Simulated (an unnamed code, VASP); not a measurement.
# TiTe2: VASP beside the unnamed code

One calculation is typed for both programs; each brings its own data sets. How far apart do they land? The cell is taken from a series of runs on this material, whose earlier steps may have relaxed, scaled, displaced or heated it; both programs get it as it stands.

Calculated with the unnamed code; plane waves, with VASP 6.6.1 beside it; PBE.

## 1. The starting structure

The cell holds 3 atoms: 1 Ti and 2 Te. Cell: a = 3.673 Å, b = 3.673 Å, c = 31.000 Å, α = 90.0°, β = 90.0°, γ = 120.0°. Vacuum lies along c.

## 2. The unnamed code: zone-centre phonons, PBE

The unnamed code runs on its PAW soft_1 files.

Second derivatives magnify differences that forces hide, and they need a tight electronic threshold.

input.yaml reads:

```yaml
crystal:
  lattice:
    - [3.6729112144, 0.0, 0.0]
    - [-1.8364556072, 3.1808344176, 0.0]
    - [0.0, 0.0, 31.0]
  atoms:
    - { symbol: Ti, position: [0.3333333333, 0.6666666667, 0.3225806452] }
    - { symbol: Te, position: [0.6666666667, 0.3333333333, 0.3809431971] }
    - { symbol: Te, position: [0.6666666667, 0.3333333333, 0.2642180933] }
  periodic: [true, true, false]
kpoints:
  mp_grid: { grid: [12, 12, 1] }
hamiltonian:
  xc: pbe
  pseudopotentials: { kind: paw, paw: { folder: soft_1 } }
scf:
  occupations: { method: gaussian, width: 0.01 }
output:
  eigenvalues: true
phonons:
  method: dfpt
```

The run is started by

```sh
> dft run input.yaml --threads 4 --pin off --max-ram 16384MiB --backend cpu --events-out ev --progress --plain --runs-dir out
```

Numbers of over 12 decimals in the logs are rounded to 6 here.

Output:

```text
Warning: crystal.symmetry: narrowed to the stabiliser of the run's FFT grids — unitary ops 12 → 6. A phonons.method: dfpt run fills in the rows of the dynamical matrix that it does not solve by its symmetry operations, which is exact only for operations that map its FFT grids onto themselves: filled in by any other, the frequencies could depend on the order in which like atoms are typed, or, by more than the grids' own error, on where the crystal sits among the grids' points. Excluded: 6 operations. The run can therefore solve more perturbations, solve them on more k-points, or both, and cost more. [rest of the remark cut]
Engine: dft, aarch64-unknown-linux-gnu
Pseudopotentials: kind: paw
Pseudopotential: Ti, paw, valence charge 12, recommended cutoff 420 eV (normal), soft_1/Ti.paw
Pseudopotential: Te, paw, valence charge 16, recommended cutoff 420 eV (normal), soft_1/Te.paw
Functional definition: PBE
  parameter kappa = 0.804
  parameter beta = 0.066725
  exchange = pbe_x(kappa = kappa, mu = beta*pi^2/3)
  correlation = pbe_c(beta = beta)
Crystal: 3 atoms, lattice volume = 362.171 Å³
Basis set: ecut = 420 eV, 7039 PW (Γ), exchange–correlation on 50×50×432 points (8 copies of the dense FFT grid, shifted against one another)
Bands: 27, of which v1, the nominal top of the filled ones, is band 22 counted from 1 (21 counted from 0)
Symmetry: 12 space group operations
k-points: 43 of 144 (irreducible under 2 space group operations, time reversal used)
Non-local potential: Ti, projectors of the file, l = 0: 3, l = 1: 2, l = 2: 3, l = 3: 1
Non-local potential: Te, projectors of the file, l = 0: 2, l = 1: 2, l = 2: 2, l = 3: 1
PAW form: soft (Blöchl's): semilocal exchange-correlation on the pseudo side does not see the compensation charge
PAW one-centre angular grid: Ti, 590 points (default); XC on 64 Gauss nodes
PAW one-centre angular grid: Te, 590 points (default); XC on 64 Gauss nodes
Initial density: superposition of atomic densities (neutral atoms: chi_scale 0, normalization atom)
Initial wavefunctions: pseudopotential atomic-orbital guess
Functional: x = pbe(κ = 0.804, μ = 0.219515), c = pbe(β = 0.066725)
SCF iter   1: F=—  HF=-16461.834268 eV  |F-HF|=—  |Δ(HF+E_count)|=         —  Δρ=1.42e-2  dr2=1.69e0  ethr=3.10e-3  ⟨swp⟩=16.8  Hψ=8691  notcnv=0
preconditioner: auto → LDOS  [insulator: Δε(μ)=0.063 eV  Ē_g=6.226 eV  σ=0.010 eV  W_gap=0.73  n_scr=18 (ndim 8)  ℏωp=7.8 eV  f_vac=0.743  D(μ)=5.12/eV (n_scr^D=14)  ε∞_Penn≈2.6  β→1.0]
SCF iter   2: F=—  HF=-16461.622801 eV  |F-HF|=—  |Δ(HF+E_count)|=   2.11e-1  Δρ=8.09e-3  dr2=7.90e-1  ethr=3.10e-3  ⟨swp⟩=4.9  Hψ=3219  notcnv=0  defer=39
SCF iter   3: F=—  HF=-16461.527353 eV  |F-HF|=—  |Δ(HF+E_count)|=   9.54e-2  Δρ=2.18e-3  dr2=3.72e-2  ethr=1.79e-3  ⟨swp⟩=4.5  Hψ=2912  notcnv=0  defer=39
SCF iter   4: F=—  HF=-16461.522094 eV  |F-HF|=—  |Δ(HF+E_count)|=   5.26e-3  Δρ=6.66e-4  dr2=2.00e-3  ethr=8.45e-5  ⟨swp⟩=4.3  Hψ=2738  notcnv=0  defer=39
SCF iter   5: F=—  HF=-16461.522216 eV  |F-HF|=—  |Δ(HF+E_count)|=   1.23e-4  Δρ=2.32e-4  dr2=1.80e-4  ethr=4.55e-6  ⟨swp⟩=3.9  Hψ=2674  notcnv=0  defer=39
SCF iter   6: F=—  HF=-16461.522254 eV  |F-HF|=—  |Δ(HF+E_count)|=   3.75e-5  Δρ=6.06e-5  dr2=1.44e-5  ethr=4.09e-7  ⟨swp⟩=3.3  Hψ=2580  notcnv=0  defer=39
SCF iter   7: F=—  HF=-16461.522277 eV  |F-HF|=—  |Δ(HF+E_count)|=   2.31e-5  Δρ=2.09e-5  dr2=2.09e-6  ethr=3.27e-8  ⟨swp⟩=3.2  Hψ=1921  notcnv=0  defer=39
SCF iter   8: F=—  HF=-16461.522339 eV  |F-HF|=—  |Δ(HF+E_count)|=   6.21e-5  Δρ=5.54e-6  dr2=1.17e-7  ethr=4.76e-9  ⟨swp⟩=3.5  Hψ=2412  notcnv=0  defer=39
SCF iter   9: F=—  HF=-16461.522339 eV  |F-HF|=—  |Δ(HF+E_count)|=   3.02e-7  Δρ=1.55e-6  dr2=6.93e-9  ethr=2.66e-10  ⟨swp⟩=3.0  Hψ=2355  notcnv=0  defer=39
SCF iter  10: F=—  HF=-16461.522339 eV  |F-HF|=—  |Δ(HF+E_count)|=   2.22e-8  Δρ=2.03e-7  dr2=1.16e-10  ethr=1.58e-11  ⟨swp⟩=3.8  Hψ=2688  notcnv=0  defer=39
SCF iter  11: F=-16461.522339 eV  HF=-16461.522339 eV  |F-HF|=2.51e-10  |Δ(HF+E_count)|=   3.10e-9  Δρ=5.18e-8  dr2=9.17e-12  ethr=1.00e-12  ⟨swp⟩=20.9  Hψ=8911  notcnv=0
SCF 1 converged in 11 iterations: F = -16461.522339 eV  dr2 = 9.17e-12
  greatest PAW one-centre occupation: 0.999 electrons in one spin orbital (limit 2), on the Ti atom at site 0 (counted from 0), in its partial waves of l = 0
DFPT response loops at Γ: preconditioner auto → none (partly filled bands, converged f_vac=0.749); β = 0.50; Broyden in place of MSR1
SCF converged after 11 iterations
Free energy (F): -16461.522339 eV
Harris-Foulkes:  -16461.522339 eV  (|F-HF|=2.51e-10)
Internal energy: -16461.522093 eV  (E = F + TS)
E sigma→0 (E₀):  -16461.522216 eV
Entropy (-TS):   -0.000247 eV (-0.082 meV/atom)
Fermi energy:    -5.105569 eV
--- Per-component energies (eV) ---
  E_band       = -1328.421440
  E_kinetic    = 624.941754
  E_local      = -92260.827980  (includes V_loc(G=0)·N_el)
  E_nonlocal   = 193.786099
  E_hartree    = 45715.155116
  E_xc         = -360.675278
  E_vxc        = -348.775165  (∫ρ·V_xc dr)
  E_paw        = -10385.968455  (= ΣΔE_a)
  E_vpaw       = -967.856325  (= ΣTr[D̂ρ^β])
  E_aug_tail   = 0.000106  (compensation charges beyond the density's cutoff)
  E_ewald      = 40012.066545
  E_smearing   = -0.000247  (= −TS)
  E_closure    = 0.000000  (closes the sum)
  Σ components = -16461.522339   (vs F -16461.522339, Δ=0.00e0)
--- Band table (eV; the first three rows and the last of 43) ---
  k-point 0: bands = [... 18 lower, -5.8219, -5.8219, -5.1050, -5.1050, -4.4301, -2.2490, -2.2490, -2.1137, ... 1 higher]
  k-point 1: bands = [... 18 lower, -6.0839, -5.7879, -5.2365, -5.2240, -4.4498, -2.5602, -2.5018, -2.2698, ... 1 higher]
  k-point 2: bands = [... 18 lower, -6.5693, -5.6973, -5.6714, -5.5144, -4.5579, -3.0302, -2.9087, -2.6279, ... 1 higher]
  k-point 42: bands = [... 18 lower, -7.7984, -7.3251, -7.2197, -5.9426, -4.5790, -3.3110, -3.2126, -2.8528, ... 1 higher]
--- Phonons (Γ-DFPT): 6 representative perturbations + reference, on 43 of 144 k-points (Σ response iterations 36) ---
  ASR residual: 5.740e-5 → 0.000e0 eV/Å²; symmetrization residual: 1.394e-5 eV/Å²
  The last average, over the group as it would stand without the narrowing to the FFT grids, took up to 5.379e-6 eV/Å² of the zone centre's force constants
  ASR residual per site (eV/Å²): 5.74e-5 7.99e-6 3.50e-6
  Γ frequencies (cm⁻¹): -176.23 -176.23 0.00 0.00 0.00 60.75 60.75 139.04 265.75
  non-analytic LO–TO correction: not included (Born effective charges unavailable; polar crystals: no LO–TO splitting at Γ)
```

Elapsed: 2 min, on 4 threads of Arm Neoverse V1, shared host; peak memory 1.7 GiB.

[end of part 1 of 2]

[Lines on the potential files, build, host, timing and source positions are cut from VASP's logs without a mark.]

[Logs are printed without paths, hosts, clocks, repeated set-up lines and the standing remarks that a program may print on its own settings, such as how far it seeks lower states.]

[Hosts, paths, dates, database ids (printed as entryN), source tags and the programs' standing remarks are cut or masked in the printed files.]

[VASP runs that did not converge can be left out without a line of their own.]
